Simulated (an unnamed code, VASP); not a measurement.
# CaMg in VASP and in the unnamed code

Contents of INCAR:

```
PREC = Accurate ; ENCUT = 520
EDIFF = 1E-6 ; ISMEAR = 0
SIGMA = 0.0145 ; LREAL = False
LASPH = True ; NELM = 60
ALGO = Fast ; ISIF = 2
LWAVE = False ; LCHARG = True
GGA = CA ; LELF = True
LVHAR = True ; NBANDS = 13
```

KPOINTS

```
regular mesh
0
Gamma
  5 5 5
```

The input POSCAR:

```
CaMg
1.0
    3.7628840000      0.0000000000      0.0000000000
    0.0000000000      3.7628840000      0.0000000000
    0.0000000000      0.0000000000      3.7628840000
Ca Mg
1 1
Direct
    0.5000000000      0.5000000000      0.5000000000
    0.0000000000      0.0000000000      0.0000000000
```

Input for the unnamed code:

```yaml
crystal:
  lattice:
    - [3.762884, 0.0, 0.0]
    - [0.0, 3.762884, 0.0]
    - [0.0, 0.0, 3.762884]
  atoms:
    - { symbol: Ca, position: [0.5, 0.5, 0.5] }
    - { symbol: Mg, position: [0.0, 0.0, 0.0] }
  symmetry: { tolerance: 0.0003 }
kpoints:
  mp_grid: { grid: [5, 5, 5], shift: [0, 0, 0] }
magnetization:
  spin_polarized: false
scf:
  occupations: { method: gaussian, width: 0.0145 }
hamiltonian:
  pseudopotentials: { kind: paw }
  xc: lda
basis:
  ecutwfc: 420
output:
  forces: true
  stress: true
  eigenvalues: true
```

The cell was built by a generator and needn't be a form met in nature.

Alike in both runs: task single point; functional LDA; k mesh 5 × 5 × 5; occupations gaussian, width 0.0145 eV; no spin polarisation.

|  | VASP | unnamed code |
| --- | --- | --- |
| version | VASP 6.6.1 | unnamed code |
| potentials or method | VASP PAW LDA potentials, release 64 (Ca_sv, Mg) | PAW plane waves |
| plane-wave cutoff (eV) | 520 | 420 |
| valence electrons in the cell | 12 | 20 |

```csv
,VASP,unnamed code,unnamed code less VASP
gap on the k mesh at the Fermi level (eV),none,none,-
pressure (GPa),2.0,2.1,+0.11
```

A gap of «none» marks a metal or a gap that the smearing closes. The two sets of potentials don't hold the same shells in valence.

Cost of the runs:

|  | VASP | unnamed code |
| --- | --- | --- |
| wall time | not given | 1.3 s |
| run on | 1 core | 1 thread |
| processor | Intel Xeon Platinum 8375C (Ice Lake) | AMD EPYC 7R43 (Zen 3) |
| launch command | `mpirun -np 1 vasp_std > vasp.out` | `dft run input.yaml --threads 1 --pin off --max-ram 2560MiB --backend cpu --events-out ev --progress --plain --runs-dir out` |

Each time is that of a single run on a shared host, so it is rough. A time includes anything else that the run computed. The unnamed code was a development build.
